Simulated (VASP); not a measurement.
# Settings for CdS: STM pictures by Tersoff and Hamann

CdS, sheet, 2 atoms in the cell. PBE, Tersoff-Hamann STM maps; PAW potentials Cd, S (PBE set). VASP 6.6.1.

Wanted: mean density at the tip within 15 %; corrugation within 0.06 Å.

POSCAR:
```
CdS
1.0
    4.2611695877      0.0000000000      0.0000000000
   -2.1305847939     -3.6902811128      0.0000000000
    0.0000000000      0.0000000000    -16.0486612573
Cd S
1 1
Direct
    0.0000000000      0.0000000000      0.5015160535
    0.3333333333      0.6666666667      0.4984839465
```

The series start from k mesh: 9 × 9 × 1; Cutoff ENCUT (eV): 500; SCF threshold EDIFF (eV): 1e-7; PREC: Accurate. Each series keeps the choices made before it, and each single choice may use up half of a tolerance. Times cover all steps of a run.

## k mesh

| k mesh | Mean density at the tip, largest deviation | Corrugation, largest deviation (Å) | Time (s) |
|---|---|---|---|
| 4 × 4 × 1 | 183 % | 0.351 | 37 |
| 6 × 6 × 1 | 36 % | 0.092 | 48 |
| 9 × 9 × 1 | 71 % | 0.251 | 70 |
| 13 × 13 × 1 | 73 % | 0.059 | 82 |
| 18 × 18 × 1 (reference) | 0 % | 0.000 | 122 |

Chosen: 18 × 18 × 1; the next looser run is off by more than half of the tolerance, so convergence isn't shown beyond this value.

## Cutoff ENCUT (eV)

| Cutoff ENCUT (eV) | Mean density at the tip, largest deviation | Corrugation, largest deviation (Å) | Time (s) |
|---|---|---|---|
| 300 | 7.5 % | 0.049 | 51 |
| 400 | 0.93 % | 0.010 | 98 |
| 500 | 1.2 % | 0.008 | 122 |
| 700 (reference) | 0 % | 0.000 | 264 |

Chosen: 400, the loosest value from which every tighter one stays within half of the tolerance.

## SCF threshold EDIFF (eV)

| SCF threshold EDIFF (eV) | Mean density at the tip, largest deviation | Corrugation, largest deviation (Å) | Time (s) |
|---|---|---|---|
| 0.0001 | 0.58 % | 0.010 | 63 |
| 1e-5 | 0.58 % | 0.010 | 64 |
| 1e-7 (reference) | 0 % | 0.000 | 98 |

Chosen: 0.0001.

## PREC

| PREC | Mean density at the tip, largest deviation | Corrugation, largest deviation (Å) | Time (s) |
|---|---|---|---|
| Accurate | 0 % | 0.000 | 63 |
| Normal | 1.9 % | 0.012 | 36 |

Chosen: Normal, the fastest of those that stay within half of the tolerance.

## All choices together

| Input | Mean density at the tip, largest deviation | Corrugation, largest deviation (Å) | Time (s) |
|---|---|---|---|
| program defaults, k points 0.5 per Å apart (naive) | 174 % | 0.509 | 7.9 |
| chosen settings | 1.3 % | 0.005 | 36 |
| reference settings throughout | 0 % | 0.000 | 264 |

The chosen settings stay within the tolerance of the reference run, but the reference itself isn't shown to be converged in: k mesh.

Values of the reference run: Mean density at the tip: 87.35, 24.61, 192.3, 47.96 1e-6 e/Å³; Corrugation: 1.505, 1.82, 0.996, 1.813 Å.

## The input

INCAR.step1:
```
SYSTEM = CdS
  PREC = Normal
  ENCUT = 400
  EDIFF = 1E-4
  ISMEAR = 0
  SIGMA = 0.02
  LASPH = .TRUE.
  LREAL = .FALSE.
  ALGO = Normal
  NELM = 120
  LWAVE = .TRUE.
  LCHARG = .FALSE.
  NBANDS = 22
  KPAR = 2
  GGA = PE
```

INCAR.step2, as INCAR.step1 but for:
```
- LWAVE = .TRUE.
- KPAR = 2
+ ISTART = 1
+ LWAVE = .FALSE.
+ LPARD = .TRUE.
+ NBMOD = -2
+ EINT = -4.7977 -4.4967
```

INCAR.step3, as INCAR.step2 but for:
```
- EINT = -4.7977 -4.4967
+ EINT = -2.8804 -2.5794
```

INCAR.step4 to INCAR.step5 change the same tag again: EINT = -5.0977 -4.4967, -2.8804 -2.2794.

KPOINTS:
```
Automatic mesh
0
Gamma
  18 18 1
  0 0 0
```

Commands (each step's output is kept before the next begins):
```
cat potpaw_PBE.64/Cd/POTCAR potpaw_PBE.64/S/POTCAR > POTCAR
cp INCAR.step1 INCAR
mpirun -np 2 vasp_std > vasp.out
cp INCAR.step2 INCAR
mpirun -np 1 vasp_std > vasp.out
mv PARCHG PARCHG.filled_states_0.3_eV_under_the_valence_top
cp INCAR.step3 INCAR
mpirun -np 1 vasp_std > vasp.out
mv PARCHG PARCHG.empty_states_0.3_eV_over_the_conduction_bottom
cp INCAR.step4 INCAR
mpirun -np 1 vasp_std > vasp.out
mv PARCHG PARCHG.filled_states_0.6_eV_under_the_valence_top
cp INCAR.step5 INCAR
mpirun -np 1 vasp_std > vasp.out
mv PARCHG PARCHG.empty_states_0.6_eV_over_the_conduction_bottom
```

Limits: the tip is a point and the surface isn't relaxed.

The chosen input took VASP 6.6.1 36 s on 2 cores (Intel Xeon Platinum 8259CL @ 2.50GHz (Skylake/Cascade Lake)), a shared host.
